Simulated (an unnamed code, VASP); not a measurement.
# Cross-check of ZnBr2 between VASP and the unnamed code, part 3 of 3

Aim: how closely do two programs agree when they are given the same cell, functional and k mesh? The cell is generated by rule, not measured, and may not be a known phase. The cell is taken from a series of runs on this material, whose earlier steps may have relaxed, scaled, displaced or heated it; both programs get it as it stands.

VASP 6.6.1 and the unnamed code.

So far: Starting point; the unnamed code: zone-centre phonons, PBE; VASP: zone-centre phonons, PBE.

## Step 3: VASP: zone-centre phonons, PBE (continued)

Level of this step: PBE; plane waves and PAW (Zn, Br); invented cell (VASP).

Numbers of over 12 decimals in the logs are rounded to 6 here.

OUTCAR, selected parts (step 3):

```text
ion  position               nearest neighbor table
   1  0.500  0.500  0.500-   5 2.45   6 2.45   6 2.45   5 2.45
   2  0.000  0.000  0.000-   3 2.45   4 2.45   3 2.45   4 2.45
   3  0.000  0.500  0.890-   2 2.45   2 2.45
   4  0.500  0.000  0.110-   2 2.45   2 2.45
   5  0.000  0.500  0.390-   1 2.45   1 2.45
   6  0.500  0.000  0.610-   1 2.45   1 2.45

  LATTYP: Found a simple tetragonal cell.
 ALAT       =     3.9162592004
 C/A-ratio  =     3.4265953834

 Subroutine GETGRP returns: Found 16 space group operations
 (whereof  8 operations were pure point group operations)

The static configuration has the point symmetry D_2d.
 The point group associated with its full space group is D_4h.

 Found     20 irreducible k-points:

   k-points           NKPTS =     20   k-points in BZ     NKDIM =     20   number of bands    NBANDS=     32

   dimension x,y,z NGX =    30 NGY =   30 NGZ =   98
   dimension x,y,z NGXF=    60 NGYF=   60 NGZF=  196

   ENCUT  =  500.0 eV  36.75 Ry    6.06 a.u.   7.14  7.14 24.47*2*pi/ulx,y,z

   NELECT =      52.0000    total number of electrons

 k-points in reciprocal lattice and weights: Automatic mesh
   0.00000000  0.00000000  0.00000000       0.014
   0.16666667  0.00000000  0.00000000       0.056
   0.33333333  0.00000000  0.00000000       0.056
   0.50000000  0.00000000  0.00000000       0.028
   0.16666667  0.16666667  0.00000000       0.056
   0.33333333  0.16666667  0.00000000       0.111
   0.50000000  0.16666667  0.00000000       0.056
   0.33333333  0.33333333  0.00000000       0.056
   0.50000000  0.33333333  0.00000000       0.056
[...]
0.50000000  0.33333333  0.50000000       0.056
   0.50000000  0.50000000  0.50000000       0.014

 average (electrostatic) potential at core
       1 -39.4760       2 -39.4760       3 -65.8381       4 -65.8381       5 -65.8381
       6 -65.8381

  Total        0.0962509      0.0962509      0.1079333      0.0000000     -0.0000000      0.0000000
  in kB        0.7492701      0.7492701      0.8402121      0.0000000     -0.0000000      0.0000000
  external PRESSURE =       0.7795841 kB  Pullay stress =       0.0000000 kB

  energy-cutoff  :      500.00
  volume of cell :      205.82
      direct lattice vectors                 reciprocal lattice vectors
     3.916259200  0.000000000  0.000000000     0.255345714  0.000000000  0.000000000
     0.000000000  3.916259200  0.000000000     0.000000000  0.255345714  0.000000000
     0.000000000  0.000000000 13.419435696     0.000000000  0.000000000  0.074518782

 POSITION                                       TOTAL-FORCE (eV/Angst)
 -----------------------------------------------------------------------------------
      1.95813      1.95813      6.70972        -0.000000      0.000000      0.000000
      0.00000      0.00000      0.00000        -0.000000     -0.000000      0.000000
[...]
2     0.00000    -1.79008    -0.00000
    3     0.00000     0.00000    -0.59690

 Eigenvectors and eigenvalues of the dynamical matrix
 ----------------------------------------------------

   1 f  =    7.172457 THz    45.065878 2PiTHz  239.247424 cm-1    29.662887 meV
             X         Y         Z           dx          dy          dz
      1.958130  1.958130  6.709718     0.000000   -0.000000   -0.594035
      0.000000  0.000000  0.000000     0.000000    0.000000    0.594035
      0.000000  1.958130 11.939820    -0.000000   -0.000000   -0.271221
      1.958130  0.000000  1.479616    -0.000000   -0.000000   -0.271221
      0.000000  1.958130  5.230102    -0.000000   -0.000000    0.271221
      1.958130  0.000000  8.189334     0.000000    0.000000    0.271221

   2 f  =    6.847879 THz    43.026493 2PiTHz  228.420660 cm-1    28.320540 meV
             X         Y         Z           dx          dy          dz
      1.958130  1.958130  6.709718     0.000000    0.000000    0.595190
      0.000000  0.000000  0.000000     0.000000   -0.000000    0.595190
      0.000000  1.958130 11.939820    -0.000000    0.000000   -0.269952
      1.958130  0.000000  1.479616    -0.000000    0.000000   -0.269952
      0.000000  1.958130  5.230102    -0.000000    0.000000   -0.269952
      1.958130  0.000000  8.189334     0.000000   -0.000000   -0.269952

   3 f  =    5.129888 THz    32.232039 2PiTHz  171.114656 cm-1    21.215504 meV
             X         Y         Z           dx          dy          dz
      1.958130  1.958130  6.709718     0.043379    0.489347   -0.000000
      0.000000  0.000000  0.000000    -0.043379   -0.489347   -0.000000
      0.000000  1.958130 11.939820    -0.004937    0.503527   -0.000000
      1.958130  0.000000  1.479616     0.044636   -0.055693    0.000000
      0.000000  1.958130  5.230102    -0.044636    0.055693   -0.000000
      1.958130  0.000000  8.189334     0.004937   -0.503527    0.000000

   4 f  =    5.129888 THz    32.232039 2PiTHz  171.114656 cm-1    21.215504 meV
             X         Y         Z           dx          dy          dz
      1.958130  1.958130  6.709718    -0.489347    0.043379    0.000000
      0.000000  0.000000  0.000000     0.489347   -0.043379    0.000000
      0.000000  1.958130 11.939820     0.055693    0.044636    0.000000
      1.958130  0.000000  1.479616    -0.503527   -0.004937   -0.000000
      0.000000  1.958130  5.230102     0.503527    0.004937    0.000000
      1.958130  0.000000  8.189334    -0.055693   -0.044636    0.000000

   5 f  =    5.118496 THz    32.160457 2PiTHz  170.734641 cm-1    21.168388 meV
             X         Y         Z           dx          dy          dz
      1.958130  1.958130  6.709718     0.060277    0.489032   -0.000000
      0.000000  0.000000  0.000000     0.060277    0.489032   -0.000000
      0.000000  1.958130 11.939820     0.006963   -0.500173    0.000000
      1.958130  0.000000  1.479616    -0.061650    0.056493    0.000000
      0.000000  1.958130  5.230102    -0.061650    0.056493   -0.000000
      1.958130  0.000000  8.189334     0.006963   -0.500173    0.000000

   6 f  =    5.118496 THz    32.160457 2PiTHz  170.734641 cm-1    21.168388 meV
             X         Y         Z           dx          dy          dz
      1.958130  1.958130  6.709718    -0.489032    0.060277   -0.000000
      0.000000  0.000000  0.000000    -0.489032    0.060277    0.000000
      0.000000  1.958130 11.939820    -0.056493   -0.061650    0.000000
      1.958130  0.000000  1.479616     0.500173    0.006963   -0.000000
      0.000000  1.958130  5.230102     0.500173    0.006963   -0.000000
      1.958130  0.000000  8.189334    -0.056493   -0.061650   -0.000000

   7 f  =    4.330827 THz    27.211386 2PiTHz  144.460825 cm-1    17.910851 meV
             X         Y         Z           dx          dy          dz
      1.958130  1.958130  6.709718     0.000000   -0.000000   -0.000000
      0.000000  0.000000  0.000000     0.000000    0.000000   -0.000000
      0.000000  1.958130 11.939820     0.000000   -0.000000    0.500000
      1.958130  0.000000  1.479616    -0.000000    0.000000   -0.500000
      0.000000  1.958130  5.230102     0.000000   -0.000000   -0.500000
      1.958130  0.000000  8.189334    -0.000000    0.000000    0.500000

   8 f  =    4.326504 THz    27.184226 2PiTHz  144.316636 cm-1    17.892974 meV
             X         Y         Z           dx          dy          dz
      1.958130  1.958130  6.709718    -0.000000   -0.000000   -0.000000
      0.000000  0.000000  0.000000    -0.000000   -0.000000   -0.000000
      0.000000  1.958130 11.939820    -0.000000    0.000000   -0.500000
      1.958130  0.000000  1.479616     0.000000   -0.000000    0.500000
      0.000000  1.958130  5.230102    -0.000000    0.000000   -0.500000
      1.958130  0.000000  8.189334     0.000000    0.000000    0.500000

   9 f  =    1.705424 THz    10.715494 2PiTHz   56.886814 cm-1     7.053063 meV
             X         Y         Z           dx          dy          dz
      1.958130  1.958130  6.709718     0.244281    0.216720   -0.000000
      0.000000  0.000000  0.000000    -0.244281   -0.216720    0.000000
      0.000000  1.958130 11.939820     0.428988   -0.168522    0.000000
      1.958130  0.000000  1.479616    -0.189953    0.380587    0.000000
      0.000000  1.958130  5.230102     0.189953   -0.380587   -0.000000
      1.958130  0.000000  8.189334    -0.428988    0.168522    0.000000

  10 f  =    1.705424 THz    10.715494 2PiTHz   56.886814 cm-1     7.053063 meV
             X         Y         Z           dx          dy          dz
      1.958130  1.958130  6.709718    -0.216720    0.244281    0.000000
      0.000000  0.000000  0.000000     0.216720   -0.244281   -0.000000
      0.000000  1.958130 11.939820    -0.380587   -0.189953   -0.000000
      1.958130  0.000000  1.479616     0.168522    0.428988   -0.000000
      0.000000  1.958130  5.230102    -0.168522   -0.428988   -0.000000
      1.958130  0.000000  8.189334     0.380587    0.189953   -0.000000

  11 f  =    1.693311 THz    10.639387 2PiTHz   56.482778 cm-1     7.002969 meV
             X         Y         Z           dx          dy          dz
      1.958130  1.958130  6.709718     0.053375   -0.327163   -0.000000
      0.000000  0.000000  0.000000     0.053375   -0.327163    0.000000
      0.000000  1.958130 11.939820    -0.091445   -0.256567    0.000000
      1.958130  0.000000  1.479616     0.041858    0.560512    0.000000
      0.000000  1.958130  5.230102     0.041858    0.560512    0.000000
      1.958130  0.000000  8.189334    -0.091445   -0.256567   -0.000000

  12 f  =    1.693311 THz    10.639387 2PiTHz   56.482778 cm-1     7.002969 meV
             X         Y         Z           dx          dy          dz
      1.958130  1.958130  6.709718     0.327163    0.053375    0.000000
      0.000000  0.000000  0.000000     0.327163    0.053375    0.000000
      0.000000  1.958130 11.939820    -0.560512    0.041858    0.000000
      1.958130  0.000000  1.479616     0.256567   -0.091445    0.000000
      0.000000  1.958130  5.230102     0.256567   -0.091445    0.000000
      1.958130  0.000000  8.189334    -0.560512    0.041858    0.000000

  13 f/i=    0.008518 THz     0.053520 2PiTHz    0.284127 cm-1     0.035227 meV
             X         Y         Z           dx          dy          dz
      1.958130  1.958130  6.709718    -0.000000   -0.000000   -0.381770
      0.000000  0.000000  0.000000    -0.000000   -0.000000   -0.381770
      0.000000  1.958130 11.939820    -0.000000   -0.000000   -0.420863
      1.958130  0.000000  1.479616    -0.000000   -0.000000   -0.420863
      0.000000  1.958130  5.230102    -0.000000   -0.000000   -0.420863
      1.958130  0.000000  8.189334    -0.000000   -0.000000   -0.420863
    [... 43 further lines ...]
      0.000000  1.958130  5.230102    -0.000000   -0.000000   -0.420046
      1.958130  0.000000  8.189334    -0.000000   -0.000000   -0.420046

 MACROSCOPIC STATIC DIELECTRIC TENSOR IONIC CONTRIBUTION
 ------------------------------------------------------
           3.357008     0.000000     0.000000
           0.000000     3.357008    -0.000000
           0.000000    -0.000000     0.281400
 ------------------------------------------------------

 ELASTIC MODULI CONTR FROM IONIC RELAXATION (kBar)
 Direction    XX          YY          ZZ          XY          YZ          ZX
 --------------------------------------------------------------------------------
 XX        -244.1595    -30.2827   -234.7379      0.0000      0.0000     -0.0000
 YY         -30.2827   -244.1595   -234.7379      0.0000      0.0000      0.0000
 ZZ        -234.7379   -234.7379   -401.5555      0.0000      0.0000      0.0000
 XY           0.0000      0.0000      0.0000      0.0000      0.0000      0.0000
 YZ           0.0000      0.0000      0.0000      0.0000   -199.0898      0.0000
 ZX          -0.0000      0.0000      0.0000      0.0000      0.0000   -233.5601
 --------------------------------------------------------------------------------

 PIEZOELECTRIC TENSOR IONIC CONTR  for field in x, y, z        (C/m^2)
          XX          YY          ZZ          XY          YZ          ZX
  --------------------------------------------------------------------------------
  x    -0.00000    -0.00000    -0.00000     0.00000     0.00000     0.00000
  y     0.00000     0.00000     0.00000     0.00000     0.00000    -0.00000
  z     0.00000    -0.00000     0.00000     0.00000    -0.00000     0.00000
```

The gap is read on the k-mesh alone, so it is an upper bound where the band edges lie off the mesh. Energies printed during the response cycles are not total energies of the cell.

## Step 4: Side by side

Known differences besides the potentials themselves: fixed occupations in the unnamed code, narrow Gaussian smearing in VASP; VASP's response is taken on the typed mesh, the unnamed code refines its own for the field response alone; the cutoff is 420 eV in the unnamed code and 500 eV in VASP. Total energies have different zeros and are not compared.

Compared:

```tsv
quantity	unnamed code	VASP	difference
ε∞ xx	3.34	3.36	-0.47 %
ε∞ yy	3.34	3.36	-0.47 %
ε∞ zz	2.69	2.69	+0.15 %
Born charge of Zn1 (mean of the diagonal) (e)	1.91	1.91	0.00
Born charge of Br3 (mean of the diagonal) (e)	-0.95	-0.96	0.00
```

Zone-centre modes by rising frequency (cm⁻¹; imaginary ones negative):

```tsv
program	modes
unnamed code	0.0, 0.0, 0.0, 6.0, 6.0, 11.8, 57.2, 57.2, 57.6, 57.6, 143.5, 144.0, 168.9, 168.9, 169.3, 169.3, 226.4, 238.1
VASP	-4.3, -2.8, -2.8, -0.4, -0.4, -0.3, 56.5, 56.5, 56.9, 56.9, 144.3, 144.5, 170.7, 170.7, 171.1, 171.1, 228.4, 239.2
```

The two lists differ in the order or number of single and degenerate modes, so they aren't paired one by one; the r.m.s. figure in the results sets the two lists side by side in order.

## Step 5: Outcome

```
r.m.s. difference of the optical zone-centre modes, each program's sorted by frequency (zone-centre phonons, PBE) : 5.3 cm⁻¹
```

In words: The r.m.s. difference of the optical zone-centre modes, each program's sorted by frequency is 5.3 cm⁻¹ (zone-centre phonons, PBE). What causes the difference of the zone-centre phonons, PBE pair stays open here. Such differences can come from data sets, numerical settings and the points named under the comparisons, not from the functional's error against experiment.

Wall times of the underlying runs (PBE, ZnBr2, 6 atoms, k-mesh 6×6×2), on shared hosts:

| program | run | cutoff | hardware | wall time |
| --- | --- | --- | --- | --- |
| VASP | DFPT phonons and dielectric response | 500 eV | 2 MPI ranks of Intel Xeon Platinum 8488C (Sapphire Rapids) | not given |
| unnamed code | DFPT phonons and Raman tensors | 420 eV | 4 threads of Arm Neoverse V2 | 6.3 min |

[Lines on the potential files, build, host, timing and source positions are cut from VASP's logs without a mark.]

[Logs are printed without paths, hosts, clocks, repeated set-up lines and the standing remarks that a program may print on its own settings, such as how far it seeks lower states.]

[Hosts, paths, dates, database ids (printed as entryN), source tags and the programs' standing remarks are cut or masked in the printed files.]

[VASP runs that did not converge can be left out without a line of their own.]
